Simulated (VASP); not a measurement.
Input for VASP

### INCAR
```
SYSTEM = P
PREC = Accurate
ENCUT = 400
EDIFF = 1E-6
NELM = 100
ALGO = Normal
LREAL = .FALSE.
LASPH = .TRUE.
ISMEAR = 0
SIGMA = 0.05
GGA = PE
LWAVE = .FALSE.
LCHARG = .FALSE.
ISIF = 2
```

### POSCAR
```
P
1
    1.6880965705    -5.3449043684    -0.0000000000
    1.6880970455     5.3447850574     0.0000000000
    0.0000000000     0.0000000000     4.4675451697
P
4
Direct
  0.1017000000   0.8983000000   0.9194000000
  0.3983000000   0.6017000000   0.4194000000
  0.6017000000   0.3983000000   0.5806000000
  0.8983000000   0.1017000000   0.0806000000
```

KPOINTS:
```
Automatic mesh
0
Gamma
5 5 4
0 0 0
```

POTCAR, in this order: P (PBE.64 set). Program: vasp_std.

### Question
One choice in this input is risky. Which, and does it do harm here?

### Answer
The risk: the lattice vectors carry noise larger than the default SYMPREC. VASP then finds only 4 symmetry operations instead of 8, and needs 39 irreducible k-points instead of 27, so the run does more work. The results are hardly harmed: the run (PBE GGA, plane waves, VASP's PBE PAW potentials (set 64)) converges to practically the same energy and pressure as with the clean cell.
### OSZICAR
```
       N       E                     dE             d eps       ncg     rms          rms(c)
DAV:   1     0.548041574090E+02    0.54804E+02   -0.72119E+03  1092   0.979E+02
DAV:   2    -0.179812107354E+02   -0.72785E+02   -0.70790E+02  1446   0.161E+02
DAV:   3    -0.215053990724E+02   -0.35242E+01   -0.35059E+01  1512   0.391E+01
DAV:   4    -0.215514672770E+02   -0.46068E-01   -0.46028E-01  1362   0.523E+00
DAV:   5    -0.215526181351E+02   -0.11509E-02   -0.11505E-02  1556   0.730E-01    0.939E+00
DAV:   6    -0.214693890654E+02    0.83229E-01   -0.45516E-02  1272   0.131E+00    0.559E+00
DAV:   7    -0.214316059266E+02    0.37783E-01   -0.84349E-02  1404   0.185E+00    0.199E-01
DAV:   8    -0.214319193050E+02   -0.31338E-03   -0.64262E-03  1308   0.553E-01    0.106E-01
DAV:   9    -0.214320019052E+02   -0.82600E-04   -0.26655E-04  1490   0.119E-01    0.655E-02
DAV:  10    -0.214320335095E+02   -0.31604E-04   -0.40237E-05  1302   0.412E-02    0.238E-02
DAV:  11    -0.214320415269E+02   -0.80174E-05   -0.10667E-05  1332   0.272E-02    0.760E-03
DAV:  12    -0.214320419468E+02   -0.41991E-06   -0.43094E-07   906   0.501E-03
   1 F= -.21432042E+02 E0= -.21432042E+02  d E =-.917215E-08
```

The compound is P in the black structure. The cell was not relaxed at this level.
